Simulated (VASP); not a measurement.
# Li2Pd (P-3m1) in VASP: a series of runs

Li2Pd is run at these levels: PBEsol; tasks: single point.

Everything below comes from runs of VASP 6.6.1. Logs are shortened: lines on timing, memory, paths and dates and some standing lists are left out, and cuts for length are marked.

**1. The cell of the first run**

The structure is trigonal, space group P-3m1 (No. 164). Conventional cell: a = 2.800 Å, b = 2.800 Å, c = 6.683 Å, α = 90.00°, β = 90.00°, γ = 120.00°. Pd (site symmetry -3m) has 6 Li at 2.57 Å and 6 Pd at 2.80 Å within 3.4 Å. Li (site symmetry 3m) has 3 Pd at 2.57 Å and 9 Li at 2.80 to 3.14 Å within 3.4 Å.

**2. Single point, PBEsol**

INCAR reads:

```
ALGO = Normal ; EDIFF = 1E-6
ENCUT = 520 ; GGA = PS
ISIF = 2 ; ISMEAR = -1
LASPH = T ; LCHARG = T
LELF = T ; LREAL = F
LVHAR = T ; LWAVE = F
NBANDS = 15 ; NELM = 60
PREC = Accurate ; SIGMA = 0.1
```

KPOINTS reads:

```
k-points
0
Gamma
  8 8 3
```

POSCAR reads:

```
Li2Pd
1.0
    2.8003486211      0.0000000000      0.0000000000
   -1.4001743105      2.4251730453      0.0000000000
    0.0000000000      0.0000000000      6.6829039531
Pd Li
1 2
Direct
    0.0000000000      0.0000000000      0.0000000000
    0.3333333333      0.6666666667      0.2989986857
    0.6666666667      0.3333333333      0.7010013143
```

Potentials or basis: VASP PAW PBE potentials, release 64 (Pd, Li_sv).

On the command line:

```bash
cat potpaw_PBE.64/Pd/POTCAR potpaw_PBE.64/Li_sv/POTCAR > POTCAR
mpirun -np 1 vasp_std > vasp.out
```

OUTCAR:

```text
EDIFF = 1E-6
   ENCUT = 520
   GGA = PS
   ISIF = 2
   ISMEAR = -1
   LASPH = T
   LREAL = F
   NELM = 60
   PREC = Accurate

 ion  position               nearest neighbor table
   1  0.000  0.000  0.000-   2 2.57   3 2.57   2 2.57   3 2.57   3 2.57   2 2.57
   2  0.333  0.667  0.299-   1 2.57   1 2.57   1 2.57
   3  0.667  0.333  0.701-   1 2.57   1 2.57   1 2.57

  LATTYP: Found a hexagonal cell.
 ALAT       =     2.8003486211
 C/A-ratio  =     2.3864542803

  Lattice vectors:

 A1 = (   2.8003486211,   0.0000000000,   0.0000000000)
 A2 = (  -1.4001743105,   2.4251730453,   0.0000000000)
 A3 = (   0.0000000000,   0.0000000000,   6.6829039531)

Analysis of symmetry for initial positions (statically):
=====================================================================
 Subroutine PRICEL returns:
 Original cell was already a primitive cell.

 Routine SETGRP: Setting up the symmetry group for a
 hexagonal supercell.

 Subroutine GETGRP returns: Found 12 space group operations
 (whereof 12 operations were pure point group operations)
 out of a pool of 24 trial point group operations.

The static configuration has the point symmetry D_3d.

Analysis of symmetry for dynamics (positions and initial velocities):
=====================================================================
 Subroutine PRICEL returns:
 Original cell was already a primitive cell.

 Routine SETGRP: Setting up the symmetry group for a
 hexagonal supercell.

 Subroutine GETGRP returns: Found 12 space group operations
 (whereof 12 operations were pure point group operations)
 out of a pool of 24 trial point group operations.

The dynamic configuration has the point symmetry D_3d.

 Subroutine INISYM returns: Found 12 space group operations
 (whereof 12 operations are pure point group operations),
 and found     1 'primitive' translations

----------------------------------------------------------------------------------------

                                     Primitive cell

  volume of cell :      45.3858

  direct lattice vectors                    reciprocal lattice vectors
     2.800348621  0.000000000  0.000000000     0.357098396  0.206170855  0.000000000
    -1.400174310  2.425173045  0.000000000     0.000000000  0.412341710  0.000000000
     0.000000000  0.000000000  6.682903953     0.000000000  0.000000000  0.149635549

  length of vectors
     2.800348621  2.800348621  6.682903953     0.412341710  0.412341710  0.149635549

  position of ions in fractional coordinates (direct lattice)
     0.000000000  0.000000000  0.000000000
     0.333333333  0.666666667  0.298998686
     0.666666667  0.333333333  0.701001314

  ion indices of the primitive-cell ions
   primitive index   ion index
                 1           1
                 2           2
                 3           3

----------------------------------------------------------------------------------------

 KPOINTS: k-points

Automatic generation of k-mesh.
 Grid dimensions read from file:
 generate k-points for:    8    8    3

 Generating k-lattice:

  Cartesian coordinates                     Fractional coordinates (reciprocal lattice)
     0.044637299  0.025771357  0.000000000     0.125000000  0.000000000  0.000000000
     0.000000000  0.051542714  0.000000000     0.000000000  0.125000000  0.000000000
     0.000000000  0.000000000  0.049878516     0.000000000  0.000000000  0.333333333

  Length of vectors
     0.051542714  0.051542714  0.049878516

  Shift w.r.t. Gamma in fractional coordinates (k-lattice)
     0.000000000  0.000000000  0.000000000

 Subroutine IBZKPT returns following result:
 ===========================================

 Found     25 irreducible k-points:

 Following reciprocal coordinates:
            Coordinates               Weight
  0.000000  0.000000  0.000000      1.000000
  0.125000 -0.000000  0.000000      6.000000
  0.250000 -0.000000  0.000000      6.000000
  0.375000 -0.000000  0.000000      6.000000
  0.500000 -0.000000  0.000000      3.000000
  0.125000  0.125000  0.000000      6.000000
[... 16 lines left out ...]
 -0.125000  0.500000  0.333333     12.000000
  0.250000  0.250000  0.333333     12.000000
   k-points           NKPTS =     25   k-points in BZ     NKDIM =     25   number of bands    NBANDS=     15
   number of dos      NEDOS =    301   number of ions     NIONS =      3
   total plane-waves  NPLWV =  28800
   dimension x,y,z NGX =    24 NGY =   24 NGZ =   50
   dimension x,y,z NGXF=    48 NGYF=   48 NGZF=  100
   ions per type =               1   2
   NGX,Y,Z   is equivalent  to a cutoff of  14.25, 14.25, 12.44 a.u.
   NGXF,Y,Z  is equivalent  to a cutoff of  28.50, 28.50, 24.88 a.u.
 SYSTEM =  unknown system
   PREC   = accura    normal or accurate (medium, high low for compatibility)
   ISTART =      0    job   : 0-new  1-cont  2-samecut
   ICHARG =      2    charge: 1-file 2-atom 10-const
   ISPIN  =      1    spin polarized calculation?
   LNONCOLLINEAR =      F non collinear calculations
   LSORBIT =      F    spin-orbit coupling
   LASPH  =      T    aspherical Exc in radial PAW
   ENCUT  =  520.0 eV  38.22 Ry    6.18 a.u.   5.21  5.21 12.43*2*pi/ulx,y,z
   NELM   =     60;   NELMIN=  2; NELMDL= -5     # of ELM steps
   EDIFF  = 0.1E-05   stopping-criterion for ELM
   LREAL  =      F    real-space projection
   EDIFFG = 0.1E-04   stopping-criterion for IOM
   NSW    =      0    number of steps for IOM
   IBRION =     -1    ionic relax: 0-MD 1-quasi-New 2-CG
   NFREE  =      0    steps in history (QN), initial steepest desc. (CG)
   ISIF   =      2    stress and relaxation
   ISYM   =      2    0-nonsym 1-usesym 2-fastsym
   POTIM  = 0.5000    time-step for ionic-motion
   TEBEG  =    0.0;   TEEND  =   0.0 temperature during run
   PSTRESS=    0.0 pullay stress
   NELECT =      16.0000    total number of electrons
   NUPDOWN=      -1.0000    fix difference up-down
   EMIN   =  10.00;   EMAX   =-10.00  energy-range for DOS
   EFERMI =   0.00;   METHOD = LEGACY
   ISMEAR =    -1;   SIGMA  =   0.10  broadening in eV -4-tet -1-fermi 0-gaus
   EFERMI_NEDOS =   21; number of points for ismear=-14 and -15
   IALGO  =     38    algorithm
   IMIX   =      4    mixing-type and parameters
     AMIX     =   0.40;   BMIX     =  1.00
     AMIX_MAG =   1.60;   BMIX_MAG =  1.00
  volume/ion in A,a.u.               =      15.13       102.09
  Fermi-wavevector in a.u.,A,eV,Ry     =   1.156489  2.185447 18.197338  1.337467
  Thomas-Fermi vector in A             =   2.293109
   LORBIT       =      0    0 simple, 1 ext, 2 COOP (PROOUT), +10 PAW based schemes
   GGA     = PS    functional components
   LHFCALC =     F    Hartree Fock is set to
   AEXX    =    0.0000 exact exchange contribution
   IVDW    =     0    specifies the selected vdW correction
   LEPSILON=     F    determine dielectric tensor
   LRPA    =     F    only Hartree local field effects (RPA)
 non-spin polarized calculation
  energy-cutoff  :      520.00
  volume of cell :       45.39
 maximum number of plane-waves:      1238
 NGX is ok and might be reduce to    24
   NGX = 11   NGY = 11   NGZ = 25

 number of electron      15.9999993 magnetization

 Free energy of the ion-electron system (eV)
  ---------------------------------------------------
  ext. energy  EPLUGINS =         0.00000000
  ---------------------------------------------------
  free energy    TOTEN  =       -10.70724212 eV

  energy without entropy =      -10.66994972  energy(sigma->0) =      -10.68859592

 E-fermi :   4.0498     XC(G=0):  -9.5267

 val. band max:        4.0440748570   @ k =   0.3750  -0.0000   0.3333
 cond. band min:       4.1676452638   @ k =   0.0000   0.3750   0.3333
 fundamental gap:      0.1235704068
 Fermi energy:         4.0498366755

 k-point     1 :       0.0000    0.0000    0.0000
  band No.  band energies     occupation
      1     -41.2531      2.00000
      2     -41.2447      2.00000
      3      -1.6386      2.00000
      4       0.2716      2.00000
      5       1.5806      2.00000
      6       1.5806      2.00000
      7       2.4796      2.00000
      8       2.9160      1.99998
      9       2.9160      1.99998
     10       2.9764      1.99996
     11      10.8268      0.00000
     12      14.7529      0.00000
     13      20.0381      0.00000
     14      20.0391      0.00000
     15      20.1143      0.00000

 k-point     2 :       0.1250   -0.0000    0.0000
  band No.  band energies     occupation
      1     -41.2477      2.00000
      2     -41.2398      2.00000
      3      -1.1787      2.00000
      4       0.4490      2.00000
      5       1.3923      2.00000
      6       1.8785      2.00000
      7       1.9065      2.00000
      8       2.7722      1.99999
      9       2.8404      1.99999
     10       4.0052      1.21951
     11      11.2581      0.00000
     12      14.6471      0.00000
     13      17.3251      0.00000
     14      18.2622      0.00000
     15      19.2870      0.00000

 k-point     3 :       0.2500   -0.0000    0.0000
  band No.  band energies     occupation
      1     -41.2343      2.00000
      2     -41.2283      2.00000
      3      -0.2515      2.00000
      4       0.7644      2.00000
      5       1.0635      2.00000
      6       1.5184      2.00000
      7       2.6301      2.00000
      8       2.6974      2.00000
      9       3.6758      1.95362
     10       4.9855      0.00017
     11      12.0968      0.00000
     12      13.5004      0.00000
     13      14.6005      0.00000
     14      16.3978      0.00000
     15      16.8521      0.00000

 k-point     4 :       0.3750   -0.0000    0.0000
  band No.  band energies     occupation
      1     -41.2206      2.00000
      2     -41.2171      2.00000
      3      -0.2596      2.00000
      4       0.4476      2.00000
      5       1.3528      2.00000
      6       2.4862      2.00000
      7       3.1179      1.99982
      8       3.5855      1.98094
      9       5.2440      0.00001
     10       5.7876      0.00000
     11       9.8148      0.00000
     12      12.8742      0.00000
     13      12.9116      0.00000
     14      14.8829      0.00000
     15      15.1153      0.00000
[... 307 lines left out ...]
 k-point    22 :       0.3750    0.1250    0.3333
  band No.  band energies     occupation
      1     -41.2150      2.00000
      2     -41.2125      2.00000
      3      -0.0280      2.00000
      4       0.4181      2.00000
      5       1.6744      2.00000
      6       2.1279      2.00000
      7       2.7964      1.99999
      8       4.9167      0.00034
      9       5.4245      0.00000
     10       7.5592      0.00000
     11       9.2236      0.00000
     12      11.1738      0.00000
     13      12.2314      0.00000
     14      13.1550      0.00000
     15      14.5336      0.00000

 k-point    23 :      -0.1250    0.5000    0.3333
  band No.  band energies     occupation
      1     -41.2151      2.00000
      2     -41.2124      2.00000
      3      -0.0262      2.00000
      4       0.4258      2.00000
      5       1.6782      2.00000
      6       2.1251      2.00000
      7       2.7736      1.99999
      8       4.5890      0.00907
      9       5.9174      0.00000
     10       7.6434      0.00000
     11       9.0892      0.00000
     12      10.6541      0.00000
     13      12.1324      0.00000
     14      13.8759      0.00000
     15      14.5486      0.00000

 k-point    24 :       0.2500    0.2500    0.3333
  band No.  band energies     occupation
      1     -41.2149      2.00000
      2     -41.2125      2.00000
      3       0.6444      2.00000
      4       0.7494      2.00000
      5       1.5504      2.00000
      6       1.6248      2.00000
      7       1.8435      2.00000
      8       4.7569      0.00170
      9       5.7532      0.00000
     10       8.6888      0.00000
     11       9.5778      0.00000
     12      10.1216      0.00000
     13      11.9287      0.00000
     14      13.3405      0.00000
     15      14.2531      0.00000

 [... further k-points ...]

------------------------ aborting loop because EDIFF is reached ----------------------------------------

  FORCE on cell =-STRESS in cart. coord.  units (eV):
  Direction    XX          YY          ZZ          XY          YZ          ZX
  --------------------------------------------------------------------------------------
  -------------------------------------------------------------------------------------
  Total       -0.0285551     -0.0285551     -0.0109949     -0.0000000      0.0000000      0.0000000
  in kB       -1.0080320     -1.0080320     -0.3881333     -0.0000000      0.0000000      0.0000000
  external PRESSURE =      -0.8013991 kB  Pullay stress =       0.0000000 kB

 VOLUME and BASIS-vectors are now :
 -----------------------------------------------------------------------------
  energy-cutoff  :      520.00
  volume of cell :       45.39
      direct lattice vectors                 reciprocal lattice vectors
     2.800348621  0.000000000  0.000000000     0.357098396  0.206170855  0.000000000
    -1.400174310  2.425173045  0.000000000     0.000000000  0.412341710  0.000000000
     0.000000000  0.000000000  6.682903953     0.000000000  0.000000000  0.149635549

 POSITION                                       TOTAL-FORCE (eV/Angst)
 -----------------------------------------------------------------------------------
      0.00000      0.00000      0.00000        -0.000000     -0.000000      0.000000
     -0.00000      1.61678      1.99818         0.000000      0.000000      0.008520
      1.40017      0.80839      4.68472        -0.000000     -0.000000     -0.008520
 -----------------------------------------------------------------------------------
    total drift:                                0.000000      0.000000     -0.000000

  FREE ENERGIE OF THE ION-ELECTRON SYSTEM (eV)
  ---------------------------------------------------
  free  energy   TOTEN  =       -10.7072421160 eV

  energy  without entropy=      -10.6699497192  energy(sigma->0) =      -10.68859592
```

Wall time 38 s (1 thread of Intel Xeon 8259CL, shared host); peak memory 0.18 GiB.

Results:

```
Free energy            : -10.7072 eV
Largest force          : 0.009 eV/Å
Band gap on the k mesh : zero (bands 8 and 9 overlap by 3.87 eV)
```

Forces in eV/Å, atoms in the order of the input:
```
Pd   0.000  0.000  0.000
Li   0.000  0.000  0.009
Li   0.000  0.000 -0.009
```

Levels at points of the mesh, in eV from the Fermi level:
```tsv
k point	band 6	band 7	band 8	band 9	band 10	band 11	band 12	band 13
(0.00, 0.00, 0.00)	-2.47	-1.57	-1.13	-1.13	-1.07	6.78	10.70	15.99
(0.50, 0.00, 0.00)	-1.63	-0.03	0.57	1.82	2.46	4.74	6.21	7.96
```

Caveat: the cutoff is under 1.25 times the usual one of these potentials, so pressure, stress and relaxed cells hold a basis-set (Pulay) error; the PAW data sets were made with another functional, which shifts forces and pressure a little.

[end of part 1 of 2]
